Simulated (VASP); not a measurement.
All values below come from PBE GGA with D3 dispersion (Becke-Johnson damping), VASP's PBE PAW potentials (set 64) (plane waves; VASP 6.6.1).

VASP input:

**INCAR**
```
! general
SYSTEM  = HgSe
PREC    = Accurate
ENCUT   = 520   ! plane-wave cut-off (eV)
LREAL   = F   ! projection in real space or not
LASPH   = T
ICHARG  = 11   ! fixed density

! electronic loop
EDIFF   = 1E-7   ! SCF stop (eV)
NELM    = 100   ! most electronic steps
ALGO    = Normal   ! blocked Davidson
LMAXMIX = 6   ! l cut-off of mixed one-centre charges

! smearing
ISMEAR  = 0   ! Gaussian
SIGMA   = 0.05   ! width (eV)

! functional
GGA     = PE   ! PBE
IVDW    = 12   ! D3, Becke-Johnson

! output
LWAVE   = F
LCHARG  = F
LORBIT  = 11   ! lm-projected
```

File POSCAR:
```
HgSe
6.1830610
  0.0000000000   0.4999999853   0.4999999853
  0.4999999853   0.0000000000   0.4999999853
  0.4999999853   0.4999999853   0.0000000000
Hg Se
1 1
Cartesian
  0.0000000000   0.0000000000   0.0000000000
  0.2499999926   0.2499999926   0.2499999926
```

**KPOINTS**
```
k-points along high-symmetry lines
15
Line-mode
Reciprocal
  0.000000   0.000000   0.000000 ! GAMMA
 -0.500000  -0.500000   0.000000 ! X

 -0.500000  -0.500000   0.000000 ! X
 -0.375000  -0.375000   0.250000 ! U

 -0.375000  -0.000000   0.375000 ! K
  0.000000   0.000000   0.000000 ! GAMMA

  0.000000   0.000000   0.000000 ! GAMMA
  0.000000   0.000000   0.500000 ! L

  0.000000   0.000000   0.500000 ! L
 -0.500000  -0.250000   0.250000 ! W

 -0.500000  -0.250000   0.250000 ! W
 -0.500000  -0.500000   0.000000 ! X
```

POTCAR, in this order: Hg Se (PBE.64 set). Program: vasp_std. Read from the step before: CHGCAR.

Output

### OSZICAR
```
       N       E                     dE             d eps       ncg     rms          rms(c)
DAV:   1     0.114657128170E+03    0.11466E+03   -0.86515E+03  2364   0.122E+03
DAV:   2     0.151500602580E+01   -0.11314E+03   -0.10783E+03  2640   0.285E+02
DAV:   3    -0.325573530531E+01   -0.47707E+01   -0.47196E+01  2745   0.586E+01
DAV:   4    -0.328514276852E+01   -0.29407E-01   -0.29260E-01  2545   0.456E+00
DAV:   5    -0.328532526388E+01   -0.18250E-03   -0.18247E-03  2810   0.334E-01
DAV:   6    -0.328532700045E+01   -0.17366E-05   -0.17364E-05  2595   0.302E-02
DAV:   7    -0.328532702755E+01   -0.27099E-07   -0.27198E-07  2765   0.320E-03
   1 F= -.39191159E+01 E0= -.39174515E+01  d E =-.332879E-02
```

### OUTCAR
```
 val. band max:        1.2834622418   @ k =   0.0000   0.0000   0.0000

 cond. band min:       1.3685208706   @ k =   0.0000   0.0000   0.0357



 k-point     1 :       0.0000    0.0000    0.0000
  band No.  band energies     occupation
      1     -11.8419      2.00000
      2      -5.6010      2.00000
      3      -5.6010      2.00000
      4      -5.6010      2.00000
      5      -4.9391      2.00000
      6      -4.9391      2.00000
      7       0.2849      2.00000
      8       1.2835      1.48567
      9       1.2835      1.48567
     10       1.2835      1.48567
     11       6.8346      0.00000
     12       6.8346      0.00000
     13       6.8346      0.00000

 k-point     2 :      -0.0357   -0.0357    0.0000
  band No.  band energies     occupation
      1     -11.8352      2.00000
      2      -5.6008      2.00000
      3      -5.5965      2.00000
      4      -5.5965      2.00000
      5      -4.9409      2.00000
      6      -4.9378      2.00000
      7       0.1512      2.00000
      8       1.2498      1.89103
      9       1.2498      1.89103
     10       1.4244      0.00085
     11       6.7352      0.00000
     12       6.8769      0.00000
     13       6.8769      0.00000

 k-point     3 :      -0.0714   -0.0714    0.0000
  band No.  band energies     occupation
      1     -11.8153      2.00000
      2      -5.5998      2.00000
      3      -5.5830      2.00000
      4      -5.5830      2.00000
      5      -4.9462      2.00000
      6      -4.9342      2.00000
      7      -0.1351      2.00000
      8       1.1528      1.99999
      9       1.1528      1.99999
     10       1.7309      0.00000
     11       6.4855      0.00000
     12       7.0003      0.00000
     13       7.0003      0.00000

 k-point     4 :      -0.1071   -0.1071    0.0000
  band No.  band energies     occupation
      1     -11.7832      2.00000
      2      -5.5971      2.00000
      3      -5.5610      2.00000
      4      -5.5610      2.00000
...
```

The density is held fixed in this step, so its total energy and stress have no physical meaning. Unless said otherwise, spin-orbit coupling is left out, though it shifts the bands of the heavy elements here.

The compound is HgSe in the zinc blende structure. It was relaxed first, which changed the volume by +5 %.
